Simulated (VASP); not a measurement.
These are LDA (Ceperley-Alder, Perdew-Zunger), VASP's LDA PAW potentials (set 64) (plane waves; VASP) values and carry that method's errors.

VASP ran on this input.

File POSCAR:
```
BeO
1
    2.6830800000     0.0000000000     0.0000000000
   -1.3415400000     2.3236150000     0.0000000000
    0.0000000000     0.0000000000     8.7837160000
Be O
4 4
Direct
  0.0000000000   0.0000000000   0.0000000000
  0.0000000000   0.0000000000   0.5000000000
  0.6666670000   0.3333330000   0.7501800000
  0.3333330000   0.6666670000   0.2501800000
  0.0000000000   0.0000000000   0.8121600000
  0.0000000000   0.0000000000   0.3121600000
  0.6666670000   0.3333330000   0.5632900000
  0.3333330000   0.6666670000   0.0632900000
```

### KPOINTS
```
Regular mesh
0
Gamma
 7 7 2
```

INCAR:
```
ISIF  =  2   # forces and stress, cell fixed
LREAL  =  .FALSE.   # projection in real space or not
SYSTEM  =  BeO
LASPH  =  .TRUE.
ISMEAR  =  0   # Gaussian
SIGMA  =  0.2
ENCUT  =  400   # plane-wave cut-off (eV)
LCHARG  =  .FALSE.
NELM  =  100
PREC  =  Accurate
LWAVE  =  .FALSE.
ALGO  =  Normal   # blocked Davidson
EDIFF  =  1E-6   # SCF stop (eV)
```

POTCAR, in this order: Be O (LDA.64 set). Program: vasp_std.

At this cut-off the stress carries a Pulay error, which pulls relaxed volumes low.

Predict the energy per atom (σ→0), pressure, largest force.

| Property | Value |
|---|---|
| energy per atom (σ→0) | -7.872 eV/atom |
| pressure | -123.5 kbar |
| largest force | 0.226 eV/Å |

File OSZICAR:
```
...
DAV:   6    -0.632274707196E+02    0.42874E+01   -0.16621E+01   757   0.266E+01    0.419E+00
DAV:   7    -0.630674425805E+02    0.16003E+00   -0.24833E-01   802   0.373E+00    0.261E+00
DAV:   8    -0.629780978267E+02    0.89345E-01   -0.86478E-02   757   0.248E+00    0.272E-01
DAV:   9    -0.629769916346E+02    0.11062E-02   -0.46801E-03   822   0.505E-01    0.801E-02
DAV:  10    -0.629770864999E+02   -0.94865E-04   -0.18032E-04   787   0.920E-02    0.127E-02
DAV:  11    -0.629770848353E+02    0.16646E-05   -0.68520E-06   817   0.212E-02    0.553E-03
DAV:  12    -0.629770846940E+02    0.14126E-06   -0.15139E-06   526   0.928E-03
   1 F= -.62977085E+02 E0= -.62977085E+02  d E =-.405760E-10
```

The structure was generated: BeO was put into an ordered model structure, which need not be its known phase. The cell was not relaxed at this level. The run is one of a series of settings (GGA removed, POTCAR Be O (LDA.64 set) against the base run), some of them coarse on purpose.
